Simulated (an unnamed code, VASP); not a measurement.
## Mo2N in VASP and in the unnamed code

INCAR

```
SYSTEM = Mo2N
PREC = Accurate
ENCUT = 520
EDIFF = 1E-6
ISMEAR = 0
SIGMA = 0.1
LREAL = .FALSE.
LASPH = .TRUE.
NELM = 100
ALGO = Fast
ISIF = 2
LWAVE = .FALSE.
LCHARG = .TRUE.
LDIPOL = .TRUE.
IDIPOL = 3
DIPOL = 0.5 0.5 0.398
GGA = PE
IVDW = 12
LELF = .TRUE.
LVHAR = .TRUE.
LVACPOTAV = .TRUE.
NBANDS = 42
```

File KPOINTS:

```
regular mesh
0
G
  12 12 1
  0 0 0
```

The input POSCAR:

```
Mo2N
1.0
    2.7716717729      0.0000000000      0.0000000000
   -1.3858358865      2.4003381663      0.0000000000
    0.0000000000      0.0000000000     23.1417475840
Mo N
4 2
Direct
    0.3333333333      0.6666666667      0.3163492198
    0.6666666667      0.3333333333      0.1944537673
    0.0000000000      1.5000000000      0.6024500757
    0.3333333333      1.1666666667      0.4805546233
    0.0000000000      0.0000000000      0.2554014935
   -0.3333333333      0.8333333333      0.5415023495
```

Input for the unnamed code:

```yaml
crystal:
  lattice:
    - [2.7716717729, 0.0, 0.0]
    - [-1.3858358865, 2.4003381663, 0.0]
    - [0.0, 0.0, 23.141747584]
  atoms:
    - { symbol: Mo, position: [0.3333333333, 0.6666666667, 0.3163492198] }
    - { symbol: Mo, position: [0.6666666667, 0.3333333333, 0.1944537673] }
    - { symbol: "N", position: [0.0, 0.0, 0.2554014935] }
    - { symbol: Mo, position: [0.0, 1.5, 0.6024500757] }
    - { symbol: Mo, position: [0.3333333333, 1.1666666667, 0.4805546233] }
    - { symbol: "N", position: [-0.3333333333, 0.8333333333, 0.5415023495] }
basis:
  ecutwfc: 420
kpoints:
  mp_grid: { grid: [12, 12, 1] }
hamiltonian:
  xc: pbe
  pseudopotentials: { kind: paw, paw: { folder: soft_1 } }
  dispersion: d3bj
scf:
  occupations: { method: gaussian, width: 0.1 }
output:
  forces: true
  eigenvalues: true
efield:
  axis: 3
  dipole_correction: true
  ramp_width: 0.04
```

Alike in both runs: task single point; functional PBE; dispersion D3(BJ); k mesh 12 × 12 × 1; occupations gaussian, width 0.1 eV; no spin polarisation.

```csv
,VASP,unnamed code
version,VASP 6.6.1,unnamed code
potentials or method,"VASP PAW PBE potentials, release 64 (Mo_sv, N)","scalar-relativistic, plane waves, PAW"
plane-wave cutoff (eV),520,420
valence electrons in the cell,66,66
```

The unnamed code gave:

* gap on the k mesh at the Fermi level (eV): none
* rms of the force components (eV/Å): 0.356
* work function, face that differs most (eV): 5.15

Problem. Which values does VASP return?

Solution. gap on the k mesh at the Fermi level (eV): none; rms of the force components (eV/Å): 0.370; work function, face that differs most (eV): 5.15.

A gap of «none» marks a metal or a gap that the smearing closes. With one functional, cell and mesh, what is left measures potentials, basis and numerics.

Cost of the runs:

- unnamed code: 30 s of wall time on 2 threads of an Arm Neoverse N1, started by `dft run input.yaml --threads 2 --pin off --max-ram 6144MiB --backend cpu --events-out ev --progress --plain --runs-dir out`.

Each time is that of a single run on a host shared with other jobs, which can slow it. A run may also have computed things that aren't shown. The unnamed code was a development build.
